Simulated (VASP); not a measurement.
# Na3BrO (Pm-3m) in VASP: a series of runs

Runs on Na3BrO. Level: PBEsol. Tasks: single point.

All numbers are computed with VASP 6.6.1; they aren't measurements. Logs are shortened: lines on timing, memory, paths and dates and some standing lists are left out, and cuts for length are marked.

## Step 1: The cell of the first run

Symmetry: Pm-3m, No. 221, cubic system. The conventional cell has a = 4.520 Å, b = 4.520 Å, c = 4.520 Å, α = 90.00°, β = 90.00°, γ = 90.00°. Within 4.2 Å of Br (site symmetry m-3m) lie 12 Na at 3.20 Å and 8 O at 3.91 Å. O (site symmetry m-3m) has 6 Na at 2.26 Å within 3.0 Å. Within 3.0 Å of Na (site symmetry 4/mmm) lie 2 O at 2.26 Å.

## Step 2: Single point, PBEsol

INCAR reads:

```
SYSTEM = Na3BrO
ALGO = Normal
EDIFF = 1E-6
ENCUT = 600
GGA = PS
GGA_COMPAT = .False.
ISIF = 2
ISMEAR = 0
LASPH = .True.
LCHARG = .False.
LREAL = .False.
LWAVE = .False.
NBANDS = 25
NELM = 120
PREC = Accurate
SIGMA = 0.02
```

KPOINTS reads:

```
k-points
0
Gamma
  5 5 5
  0 0 0
```

POSCAR reads:

```
Na3BrO
1.0
    4.5196744740      0.0000000000      0.0000000000
    0.0000000000      4.5196744740      0.0000000000
    0.0000000000      0.0000000000      4.5196744740
Br O Na
1 1 3
Direct
    0.0000000000      0.0000000000      0.0000000000
    0.5000000000      0.5000000000      0.5000000000
    0.5000000000      0.5000000000      0.0000000000
    0.0000000000      0.5000000000      0.5000000000
    0.5000000000      0.0000000000      0.5000000000
```

Potentials or basis: VASP PAW PBE potentials, release 64 (Br, O, Na_pv).

Launch:

```
$ cat potpaw_PBE.64/Br/POTCAR potpaw_PBE.64/O/POTCAR potpaw_PBE.64/Na_pv/POTCAR > POTCAR
$ mpirun -np 1 vasp_std > vasp.out
```

OUTCAR:

```text
SYSTEM = Na3BrO
   EDIFF = 1E-6
   ENCUT = 600
   GGA = PS
   ISIF = 2
   ISMEAR = 0
   LASPH = .True.
   LREAL = .False.
   NELM = 120
   PREC = Accurate

 ion  position               nearest neighbor table
   1  0.000  0.000  0.000-
   2  0.500  0.500  0.500-   3 2.26   4 2.26   5 2.26   3 2.26   5 2.26   4 2.26
   3  0.500  0.500  0.000-   2 2.26   2 2.26
   4  0.000  0.500  0.500-   2 2.26   2 2.26
   5  0.500  0.000  0.500-   2 2.26   2 2.26

  LATTYP: Found a simple cubic cell.
 ALAT       =     4.5196744740

  Lattice vectors:

 A1 = (   4.5196744740,   0.0000000000,   0.0000000000)
 A2 = (   0.0000000000,   4.5196744740,   0.0000000000)
 A3 = (   0.0000000000,   0.0000000000,   4.5196744740)

Analysis of symmetry for initial positions (statically):
=====================================================================
 Subroutine PRICEL returns:
 Original cell was already a primitive cell.

 Routine SETGRP: Setting up the symmetry group for a
 simple cubic supercell.

 Subroutine GETGRP returns: Found 48 space group operations
 (whereof 48 operations were pure point group operations)
 out of a pool of 48 trial point group operations.

The static configuration has the point symmetry O_h .

Analysis of symmetry for dynamics (positions and initial velocities):
=====================================================================
 Subroutine PRICEL returns:
 Original cell was already a primitive cell.

 Routine SETGRP: Setting up the symmetry group for a
 simple cubic supercell.

 Subroutine GETGRP returns: Found 48 space group operations
 (whereof 48 operations were pure point group operations)
 out of a pool of 48 trial point group operations.

The dynamic configuration has the point symmetry O_h .

 Subroutine INISYM returns: Found 48 space group operations
 (whereof 48 operations are pure point group operations),
 and found     1 'primitive' translations

----------------------------------------------------------------------------------------

                                     Primitive cell

  volume of cell :      92.3255

  direct lattice vectors                    reciprocal lattice vectors
     4.519674474  0.000000000  0.000000000     0.221254873  0.000000000  0.000000000
     0.000000000  4.519674474  0.000000000     0.000000000  0.221254873  0.000000000
     0.000000000  0.000000000  4.519674474     0.000000000  0.000000000  0.221254873

  length of vectors
     4.519674474  4.519674474  4.519674474     0.221254873  0.221254873  0.221254873

  position of ions in fractional coordinates (direct lattice)
     0.000000000  0.000000000  0.000000000
     0.500000000  0.500000000  0.500000000
     0.500000000  0.500000000  0.000000000
     0.000000000  0.500000000  0.500000000
     0.500000000  0.000000000  0.500000000

  ion indices of the primitive-cell ions
   primitive index   ion index
                 1           1
                 2           2
                 3           3
                 4           4
                 5           5

----------------------------------------------------------------------------------------

 KPOINTS: k-points

Automatic generation of k-mesh.
 Grid dimensions read from file:
 generate k-points for:    5    5    5

 Generating k-lattice:

  Cartesian coordinates                     Fractional coordinates (reciprocal lattice)
     0.044250975  0.000000000  0.000000000     0.200000000  0.000000000  0.000000000
     0.000000000  0.044250975  0.000000000     0.000000000  0.200000000  0.000000000
     0.000000000  0.000000000  0.044250975     0.000000000  0.000000000  0.200000000

  Length of vectors
     0.044250975  0.044250975  0.044250975

  Shift w.r.t. Gamma in fractional coordinates (k-lattice)
     0.000000000  0.000000000  0.000000000

 Subroutine IBZKPT returns following result:
 ===========================================

 Found     10 irreducible k-points:

 Following reciprocal coordinates:
            Coordinates               Weight
  0.000000  0.000000  0.000000      1.000000
  0.200000  0.000000  0.000000      6.000000
  0.400000  0.000000  0.000000      6.000000
  0.200000  0.200000  0.000000     12.000000
  0.400000  0.200000  0.000000     24.000000
  0.400000  0.400000  0.000000     12.000000
  0.200000  0.200000  0.200000      8.000000
  0.400000  0.200000  0.200000     24.000000
  0.400000  0.400000  0.200000     24.000000
  0.400000  0.400000  0.400000      8.000000
   k-points           NKPTS =     10   k-points in BZ     NKDIM =     10   number of bands    NBANDS=     25
   number of dos      NEDOS =    301   number of ions     NIONS =      5
   total plane-waves  NPLWV =  46656
   dimension x,y,z NGX =    36 NGY =   36 NGZ =   36
   dimension x,y,z NGXF=    72 NGYF=   72 NGZF=   72
   ions per type =               1   1   3
   NGX,Y,Z   is equivalent  to a cutoff of  13.24, 13.24, 13.24 a.u.
   NGXF,Y,Z  is equivalent  to a cutoff of  26.48, 26.48, 26.48 a.u.
 SYSTEM =  Na3BrO
   PREC   = accura    normal or accurate (medium, high low for compatibility)
   ISTART =      0    job   : 0-new  1-cont  2-samecut
   ICHARG =      2    charge: 1-file 2-atom 10-const
   ISPIN  =      1    spin polarized calculation?
   LNONCOLLINEAR =      F non collinear calculations
   LSORBIT =      F    spin-orbit coupling
   LASPH  =      T    aspherical Exc in radial PAW
   ENCUT  =  600.0 eV  44.10 Ry    6.64 a.u.   9.03  9.03  9.03*2*pi/ulx,y,z
   NELM   =    120;   NELMIN=  2; NELMDL= -5     # of ELM steps
   EDIFF  = 0.1E-05   stopping-criterion for ELM
   LREAL  =      F    real-space projection
   EDIFFG = 0.1E-04   stopping-criterion for IOM
   NSW    =      0    number of steps for IOM
   IBRION =     -1    ionic relax: 0-MD 1-quasi-New 2-CG
   NFREE  =      0    steps in history (QN), initial steepest desc. (CG)
   ISIF   =      2    stress and relaxation
   ISYM   =      2    0-nonsym 1-usesym 2-fastsym
   POTIM  = 0.5000    time-step for ionic-motion
   TEBEG  =    0.0;   TEEND  =   0.0 temperature during run
   PSTRESS=    0.0 pullay stress
   NELECT =      34.0000    total number of electrons
   NUPDOWN=      -1.0000    fix difference up-down
   EMIN   =  10.00;   EMAX   =-10.00  energy-range for DOS
   EFERMI =   0.00;   METHOD = LEGACY
   ISMEAR =     0;   SIGMA  =   0.02  broadening in eV -4-tet -1-fermi 0-gaus
   EFERMI_NEDOS =   21; number of points for ismear=-14 and -15
   IALGO  =     38    algorithm
   IMIX   =      4    mixing-type and parameters
     AMIX     =   0.40;   BMIX     =  1.00
     AMIX_MAG =   1.60;   BMIX_MAG =  1.00
  volume/ion in A,a.u.               =      18.47       124.61
  Fermi-wavevector in a.u.,A,eV,Ry     =   1.173439  2.217479 18.734677  1.376960
  Thomas-Fermi vector in A             =   2.309852
   LORBIT       =      0    0 simple, 1 ext, 2 COOP (PROOUT), +10 PAW based schemes
   GGA     = PS    functional components
   LHFCALC =     F    Hartree Fock is set to
   AEXX    =    0.0000 exact exchange contribution
   IVDW    =     0    specifies the selected vdW correction
   LEPSILON=     F    determine dielectric tensor
   LRPA    =     F    only Hartree local field effects (RPA)
 non-spin polarized calculation
 Gauss-broadening in eV      SIGMA  =   0.02
  energy-cutoff  :      600.00
  volume of cell :       92.33
 maximum number of plane-waves:      3100
   NGX = 19   NGY = 19   NGZ = 19

 number of electron      33.9999941 magnetization

 Free energy of the ion-electron system (eV)
  ---------------------------------------------------
  ext. energy  EPLUGINS =         0.00000000
  ---------------------------------------------------
  free energy    TOTEN  =       -18.17773404 eV

  energy without entropy =      -18.17773404  energy(sigma->0) =      -18.17773404

 E-fermi :   1.1581     XC(G=0):  -8.7129

 val. band max:        1.0126175742   @ k =   0.0000   0.0000   0.0000
 cond. band min:       2.9753627294   @ k =   0.0000   0.0000   0.0000
 fundamental gap:      1.9627451553
 Fermi energy:         1.1581401976

 k-point     1 :       0.0000    0.0000    0.0000
  band No.  band energies     occupation
      1     -21.0675      2.00000
      2     -21.0675      2.00000
      3     -21.0675      2.00000
      4     -21.0300      2.00000
      5     -21.0300      2.00000
      6     -21.0300      2.00000
[... 17 lines left out ...]
     24      11.1610      0.00000
     25      11.1610      0.00000

 k-point     2 :       0.2000    0.0000    0.0000
  band No.  band energies     occupation
      1     -21.0653      2.00000
      2     -21.0628      2.00000
      3     -21.0628      2.00000
      4     -21.0321      2.00000
      5     -21.0321      2.00000
      6     -21.0309      2.00000
[... 17 lines left out ...]
     24      10.5389      0.00000
     25      11.1732      0.00000

 k-point     3 :       0.4000    0.0000    0.0000
  band No.  band energies     occupation
      1     -21.0608      2.00000
      2     -21.0521      2.00000
      3     -21.0521      2.00000
      4     -21.0384      2.00000
      5     -21.0384      2.00000
      6     -21.0323      2.00000
[... 17 lines left out ...]
     24      10.9503      0.00000
     25      10.9514      0.00000

 k-point     4 :       0.2000    0.2000    0.0000
  band No.  band energies     occupation
      1     -21.0734      2.00000
      2     -21.0585      2.00000
      3     -21.0538      2.00000
      4     -21.0399      2.00000
      5     -21.0336      2.00000
      6     -21.0212      2.00000
[... 17 lines left out ...]
     24      10.4442      0.00000
     25      11.2919      0.00000

 k-point     5 :       0.4000    0.2000    0.0000
  band No.  band energies     occupation
      1     -21.0772      2.00000
      2     -21.0491      2.00000
      3     -21.0483      2.00000
      4     -21.0445      2.00000
      5     -21.0385      2.00000
      6     -21.0130      2.00000
[... 17 lines left out ...]
     24      10.5883      0.00000
     25      11.3108      0.00000

 k-point     6 :       0.4000    0.4000    0.0000
  band No.  band energies     occupation
      1     -21.0932      2.00000
      2     -21.0453      2.00000
      3     -21.0452      2.00000
      4     -21.0432      2.00000
      5     -21.0395      2.00000
      6     -20.9972      2.00000
[... 17 lines left out ...]
     24      10.8814      0.00000
     25      11.6960      0.00000

 k-point     7 :       0.2000    0.2000    0.2000
  band No.  band energies     occupation
      1     -21.0777      2.00000
      2     -21.0606      2.00000
      3     -21.0606      2.00000
      4     -21.0300      2.00000
      5     -21.0300      2.00000
      6     -21.0171      2.00000
[... 17 lines left out ...]
     24      11.6254      0.00000
     25      11.6254      0.00000

 k-point     8 :       0.4000    0.2000    0.2000
  band No.  band energies     occupation
      1     -21.0803      2.00000
      2     -21.0682      2.00000
      3     -21.0632      2.00000
      4     -21.0279      2.00000
      5     -21.0183      2.00000
      6     -21.0102      2.00000
[... 17 lines left out ...]
     24      11.6925      0.00000
     25      11.8476      0.00000

 k-point     9 :       0.4000    0.4000    0.2000
  band No.  band energies     occupation
      1     -21.0923      2.00000
      2     -21.0730      2.00000
      3     -21.0712      2.00000
      4     -21.0155      2.00000
      5     -21.0142      2.00000
      6     -20.9972      2.00000
[... 17 lines left out ...]
     24      11.7701      0.00000
     25      12.1096      0.00000

 k-point    10 :       0.4000    0.4000    0.4000
  band No.  band energies     occupation
      1     -21.0920      2.00000
      2     -21.0892      2.00000
      3     -21.0892      2.00000
      4     -21.0054      2.00000
      5     -20.9979      2.00000
      6     -20.9979      2.00000
[... 17 lines left out ...]
     24      10.7947      0.00000
     25      12.3214      0.00000

------------------------ aborting loop because EDIFF is reached ----------------------------------------

  FORCE on cell =-STRESS in cart. coord.  units (eV):
  Direction    XX          YY          ZZ          XY          YZ          ZX
  --------------------------------------------------------------------------------------
  -------------------------------------------------------------------------------------
  Total        0.3663414      0.3663414      0.3663414      0.0000000      0.0000000      0.0000000
  in kB        6.3573357      6.3573357      6.3573357      0.0000000      0.0000000      0.0000000
  external PRESSURE =       6.3573357 kB  Pullay stress =       0.0000000 kB

 VOLUME and BASIS-vectors are now :
 -----------------------------------------------------------------------------
  energy-cutoff  :      600.00
  volume of cell :       92.33
      direct lattice vectors                 reciprocal lattice vectors
     4.519674474  0.000000000  0.000000000     0.221254873  0.000000000  0.000000000
     0.000000000  4.519674474  0.000000000     0.000000000  0.221254873  0.000000000
     0.000000000  0.000000000  4.519674474     0.000000000  0.000000000  0.221254873

 POSITION                                       TOTAL-FORCE (eV/Angst)
 -----------------------------------------------------------------------------------
      0.00000      0.00000      0.00000         0.000000      0.000000      0.000000
      2.25984      2.25984      2.25984         0.000000      0.000000      0.000000
      2.25984      2.25984      0.00000         0.000000      0.000000      0.000000
      0.00000      2.25984      2.25984         0.000000      0.000000      0.000000
      2.25984      0.00000      2.25984         0.000000      0.000000      0.000000
 -----------------------------------------------------------------------------------
    total drift:                                0.000000      0.000000      0.000000

  FREE ENERGIE OF THE ION-ELECTRON SYSTEM (eV)
  ---------------------------------------------------
  free  energy   TOTEN  =       -18.1777340432 eV

  energy  without entropy=      -18.1777340432  energy(sigma->0) =      -18.17773404
```

Wall time 52 s (1 thread of Intel Xeon 8259CL, shared host); peak memory 0.21 GiB.

Results:

* Free energy: -18.1777 eV
* Pressure: 0.6 GPa
* Band gap on the k mesh: 1.96 eV

Levels at points of the mesh, in eV from the valence-band top:
```tsv
k point	band 14	band 15	band 16	band 17	band 18	band 19	band 20	band 21
(0.00, 0.00, 0.00)	-2.74	0.00	0.00	0.00	1.96	4.86	4.86	9.04
```

Caveat: the PAW data sets were made with another functional, which shifts forces and pressure a little.

(Part 1 of 2 ends here.)
